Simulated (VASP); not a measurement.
Input of a VASP 6.6.1 run:

File INCAR:

```
ALGO = Normal
EDIFF = 1E-6
EDIFFG = -0.01
ENCUT = 600
GGA = PS
IBRION = 2
ISIF = 3
ISMEAR = 1
KPAR = 4
LASPH = T
LCHARG = F
LREAL = F
LWAVE = F
NELM = 80
NSW = 90
PREC = Accurate
SIGMA = 0.1
```

File KPOINTS:

```
k-points
0
Gamma
  8 8 8
```

File POSCAR:

```
Sc7VN8
1.0
   -4.3061961200      4.3061961200      0.0000000000
   -4.3061961200      0.0000000000      4.3061961200
    0.0000000000      4.3061961200      4.3061961200
Sc V N
7 1 8
Direct
    0.0000000000      0.0000000000      0.0000000000
    0.5000000000      0.0000000000      0.0000000000
    0.0000000000      0.5000000000      0.0000000000
    0.0000000000      0.0000000000      0.5000000000
    0.5000000000      0.5000000000      0.0000000000
    0.5000000000      0.0000000000      0.5000000000
    0.0000000000      0.5000000000      0.5000000000
    0.5000000000      0.5000000000      0.5000000000
    0.7500000000      0.7500000000      0.7500000000
    0.2500000000      0.7500000000      0.7500000000
    0.7500000000      0.2500000000      0.7500000000
    0.7500000000      0.7500000000      0.2500000000
    0.2500000000      0.2500000000      0.7500000000
    0.2500000000      0.7500000000      0.2500000000
    0.7500000000      0.2500000000      0.2500000000
    0.2500000000      0.2500000000      0.2500000000
```

Potentials or basis: VASP PAW PBE potentials, release 64 (Sc_sv, V_sv, N).

Run with:

```console
$ cat potpaw_PBE.64/Sc_sv/POTCAR potpaw_PBE.64/V_sv/POTCAR potpaw_PBE.64/N/POTCAR > POTCAR
$ mpirun -np 4 vasp_std > vasp.out
```

Question: Estimate the band gap on the k mesh.

Answer: None (metal or under the smearing width).

Question: Predict the space group after relaxing (to 0.05 Å).

Answer: Fm-3m (No. 225).

Question: Estimate the relaxed volume.

Answer: 10.72 Å³/atom.

Step by step:
```csv
step,energy change (eV),largest force (eV/Å),pressure (GPa),volume (Å³)
1,0.0000,1.3506,19.34,159.70
2,0.1502,0.0184,-18.00,189.19
3,-0.8568,0.5837,-1.68,172.98
4,-0.8573,0.5975,-1.30,172.68
5,-0.9248,0.1606,-0.11,171.64
6,-0.9293,0.0067,0.34,171.28
7,-0.9293,0.0208,0.30,171.31
8,-0.9294,0.0016,-0.30,171.77
9,-0.9296,0.0087,-0.04,171.57
```

Caveat: the PAW data sets were made with another functional, which shifts forces and pressure a little; the run has no spin polarisation. With open d or f shells a metallic result of PBEsol can be an artefact of self-interaction; +U or a hybrid may open a gap.

Cost: the PBEsol cell relaxation behind this (16 atoms in its input) took 14 min on 4 MPI ranks of Intel Xeon 6975P-C (Granite Rapids). The host was shared with other jobs.
